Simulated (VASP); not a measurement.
Consider the following.

```
CELL_PARAMETERS angstrom
      0.00000     1.78672     1.78672
      1.78672     0.00000     1.78672
      1.78672     1.78672     0.00000
ATOMIC_POSITIONS crystal
  C  0.00000 0.00000 0.00000
  C  0.25000 0.25000 0.25000
```

The numbers are results of PBE GGA, VASP's PBE PAW potentials (set 64) (plane waves; VASP), not measurements. Run with 600 eV cut-off, 14×14×14 Γ-centred mesh, Gaussian smearing of 0.050 eV, potentials C.

Each row applies one change to this cell, which was relaxed at other settings and keeps the small stress of the first row; at a fixed cut-off the stress holds a Pulay part, so it need not integrate to ΔE exactly. Stress is in GPa, positive when the cell is compressed; gaps are those on the k-mesh, and 0.00 means metallic.

```tsv
change	ΔE (meV/atom)	σxx	σyy	σzz	largest shear component, with its sign (GPa)	largest force (eV/Å)	gap (eV)
none	0.0	-0.68	-0.68	-0.68	0.00	0.000	4.12
biaxial strain of +0.5 % in the xy plane	1.0	-6.43	-6.43	-1.89	0.00	0.000	3.97
biaxial strain of -0.5 % in the xy plane	1.0	5.31	5.31	0.60	0.00	0.000	4.07
biaxial strain of +1.0 % in the xy plane	4.1	-11.95	-11.95	-3.03	0.00	0.000	3.82
biaxial strain of -1.0 % in the xy plane	___	___	___	___	___	___	___
biaxial strain of +1.5 % in the xy plane	9.2	-17.24	-17.24	-4.11	0.00	0.000	3.68
biaxial strain of -1.5 % in the xy plane	9.7	18.04	18.04	3.38	0.00	0.000	3.99
biaxial strain of +2.0 % in the xy plane	16.1	-22.32	-22.32	-5.13	0.00	0.000	3.54
biaxial strain of -2.0 % in the xy plane	17.5	24.81	24.81	4.89	0.00	0.000	3.94
biaxial strain of +2.5 % in the xy plane	24.9	-27.18	-27.18	-6.09	0.00	0.000	3.40
biaxial strain of -2.5 % in the xy plane	___	___	___	___	___	___	___
biaxial strain of +3.0 % in the xy plane	35.5	-31.83	-31.83	-6.99	0.00	0.000	3.27
biaxial strain of -3.0 % in the xy plane	40.2	39.16	39.16	8.16	0.00	0.000	3.85
```

Question: Complete the blanks.

Answer: 
- biaxial strain of -2.5 % in the xy plane, ΔE (meV/atom): 27.6
- biaxial strain of -2.5 % in the xy plane, σxx: 31.84
- biaxial strain of -2.5 % in the xy plane, σyy: 31.84
- biaxial strain of -2.5 % in the xy plane, σzz: 6.48
- biaxial strain of -2.5 % in the xy plane, largest shear component, with its sign (GPa): 0.00
- biaxial strain of -2.5 % in the xy plane, largest force (eV/Å): 0.000
- biaxial strain of -2.5 % in the xy plane, gap (eV): 3.90
- biaxial strain of -1.0 % in the xy plane, ΔE (meV/atom): 4.3
- biaxial strain of -1.0 % in the xy plane, σxx: 11.55
- biaxial strain of -1.0 % in the xy plane, σyy: 11.55
- biaxial strain of -1.0 % in the xy plane, σzz: 1.95
- biaxial strain of -1.0 % in the xy plane, largest shear component, with its sign (GPa): 0.00
- biaxial strain of -1.0 % in the xy plane, largest force (eV/Å): 0.000
- biaxial strain of -1.0 % in the xy plane, gap (eV): 4.03

Failed runs are left out, and for metals the shear rows, which the mesh's noise covers.

The compound is C in the diamond structure.
